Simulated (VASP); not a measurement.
These are rev-vdW-DF2, VASP's PBE PAW potentials (set 64) (plane waves; VASP) values and carry that method's errors.

Input for VASP

### KPOINTS
```
k-points along high-symmetry lines
15
Line-mode
Reciprocal
  0.000000   0.000000   0.000000 ! GAMMA
  0.500000   0.000000   0.500000 ! X

  0.500000   0.000000   0.500000 ! X
  0.625000   0.250000   0.625000 ! U

  0.375000   0.375000   0.750000 ! K
  0.000000   0.000000   0.000000 ! GAMMA

  0.000000   0.000000   0.000000 ! GAMMA
  0.500000   0.500000   0.500000 ! L

  0.500000   0.500000   0.500000 ! L
  0.500000   0.250000   0.750000 ! W

  0.500000   0.250000   0.750000 ! W
  0.500000   0.000000   0.500000 ! X
```

**INCAR**
```
AGGAC=0.0
ALGO=Normal
EDIFF=1E-7
ENCUT=520
GGA=MK
ICHARG=11
ISMEAR=0
LASPH=.TRUE.
LCHARG=.FALSE.
LORBIT=11
LREAL=.FALSE.
LUSE_VDW=.TRUE.
LWAVE=.FALSE.
NELM=100
PARAM1=0.1234568
PARAM2=0.7114
PREC=Accurate
SIGMA=0.05
SYSTEM=Al
ZAB_VDW=-1.8867
```

**POSCAR**
```
Al
4.0327790
  0.0000000000   0.5000000157   0.5000000157
  0.5000000157   0.0000000000   0.5000000157
  0.5000000157   0.5000000157   0.0000000000
Al
1
direct
  0.0000000000   0.0000000000   0.0000000000
```

POTCAR, in this order: Al (PBE.64 set). Program: vasp_std. Read from the step before: CHGCAR.

The resulting files:

OSZICAR:
```
       N       E                     dE             d eps       ncg     rms          rms(c)
DAV:   1     0.167505340076E+00    0.16751E+00   -0.78482E+02   915   0.305E+02
DAV:   2    -0.225391057058E+01   -0.24214E+01   -0.23078E+01  1125   0.315E+01
DAV:   3    -0.227919243770E+01   -0.25282E-01   -0.25245E-01  1230   0.394E+00
DAV:   4    -0.227932078191E+01   -0.12834E-03   -0.12834E-03  1290   0.272E-01
DAV:   5    -0.227932147612E+01   -0.69421E-06   -0.69433E-06  1275   0.147E-02
DAV:   6    -0.227932148384E+01   -0.77213E-08   -0.81059E-08  1280   0.146E-03
   1 F= -.22793215E+01 E0= -.22782740E+01  d E =-.209495E-02
```

OUTCAR:
```
 val. band max:        7.1705428695   @ k =   0.5000   0.2500   0.7500

 cond. band min:       7.2130694016   @ k =   0.3214   0.3214   0.6429



 k-point     1 :       0.0000    0.0000    0.0000
  band No.  band energies     occupation
      1      -3.1338      2.00000
      2      20.6638      0.00000
      3      20.6638      0.00000
      4      20.6638      0.00000
      5      22.1591      0.00000

 k-point     2 :       0.0357    0.0000    0.0357
  band No.  band energies     occupation
      1      -3.0874      2.00000
      2      20.1207      0.00000
      3      20.1207      0.00000
      4      20.3123      0.00000
      5      22.0469      0.00000

 k-point     3 :       0.0714    0.0000    0.0714
  band No.  band energies     occupation
      1      -2.9483      2.00000
      2      19.2404      0.00000
      3      19.2404      0.00000
      4      19.5364      0.00000
      5      21.7354      0.00000

 k-point     4 :       0.1071    0.0000    0.1071
  band No.  band energies     occupation
      1      -2.7169      2.00000
      2      18.3690      0.00000
      3      18.3690      0.00000
      4      18.6486      0.00000
      5      21.2825      0.00000

 k-point     5 :       0.1429    0.0000    0.1429
  band No.  band energies     occupation
      1      -2.3934      2.00000
      2      17.5558      0.00000
      3      17.5558      0.00000
      4      17.7706      0.00000
      5      20.7470      0.00000

 k-point     6 :       0.1786    0.0000    0.1786
  band No.  band energies     occupation
      1      -1.9787      2.00000
      2      16.8132      0.00000
      3      16.8132      0.00000
      4      16.9463      0.00000
      5      19.8958      0.00000

 k-point     7 :       0.2143    0.0000    0.2143
  band No.  band energies     occupation
      1      -1.4735      2.00000
      2      16.1458      0.00000
      3      16.1458      0.00000
      4      16.1939      0.00000
...
```

The density is held fixed in this step, so its total energy and stress have no physical meaning.

The crystal is Al in the fcc structure. It was relaxed first. It is a metal: the small spacing between the printed valence band maximum and conduction band minimum is no real gap, but comes from the finite spacing of k-points along the path, since bands cross the Fermi level between them. The occupations, and so both of these energies, come from filling the k-points of the path alone, which don't sample the Brillouin zone evenly. The crystal's true Fermi level has to be taken from a run on a regular mesh.
